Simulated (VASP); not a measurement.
OSZICAR of a VASP run on VN (rock salt):

### OSZICAR
```
       N       E                     dE             d eps       ncg     rms          rms(c)
DAV:   1     0.150867697039E+03    0.15087E+03   -0.10201E+04  3120   0.160E+03
DAV:   2    -0.134041904726E+02   -0.16427E+03   -0.15832E+03  3355   0.427E+02
DAV:   3    -0.208412672888E+02   -0.74371E+01   -0.72977E+01  3325   0.926E+01
DAV:   4    -0.209477917189E+02   -0.10652E+00   -0.10631E+00  3595   0.104E+01
DAV:   5    -0.209491463637E+02   -0.13546E-02   -0.13535E-02  3421   0.102E+00    0.347E+01
DAV:   6    -0.166188500305E+02    0.43303E+01   -0.30524E+01  3909   0.742E+01    0.939E+00
DAV:   7    -0.157821209323E+02    0.83673E+00   -0.68926E+00  3575   0.353E+01    0.114E+01
DAV:   8    -0.156935905555E+02    0.88530E-01   -0.80773E-01  3309   0.140E+01    0.184E+00
DAV:   9    -0.156573861742E+02    0.36204E-01   -0.10135E-01  3612   0.501E+00    0.281E-01
DAV:  10    -0.156573736434E+02    0.12531E-04   -0.59594E-03  3265   0.935E-01    0.277E-01
DAV:  11    -0.156572593667E+02    0.11428E-03   -0.55027E-04  3190   0.314E-01    0.603E-02
DAV:  12    -0.156572693981E+02   -0.10031E-04   -0.13939E-04  3235   0.120E-01    0.731E-02
DAV:  13    -0.156572579024E+02    0.11496E-04   -0.47316E-05  3205   0.654E-02    0.650E-03
DAV:  14    -0.156572580043E+02   -0.10196E-06   -0.99921E-07  3300   0.130E-02    0.239E-03
DAV:  15    -0.156572579566E+02    0.47771E-07   -0.20567E-07  2181   0.704E-03
   1 F= -.15657258E+02 E0= -.15656930E+02  d E =-.983205E-03
```

Question: Which electronic solver shows in the log?

Answer: It is blocked Davidson (ALGO = Normal, or the opening steps of other solvers). The INCAR had ALGO = Normal.

Question: How was spin treated?

Answer: Without spin polarisation: there is no mag entry.

Question: Can the final energy be trusted as converged?

Answer: The electronic loop converged, but that doesn't test the number of bands: VASP warned that the highest band is occupied at some k-points, so the energy should be checked with more bands. The loop stopped with EDIFF = 1E-7, NELM = 100 (rev-vdW-DF2, plane waves, VASP's PBE PAW potentials (set 64)).

The compound is VN in the rock salt structure, which distorts at low temperature. This cell is one point of a volume scan, at 0.94 of the reference volume. The run is not spin-polarised, so no magnetic state was tried.
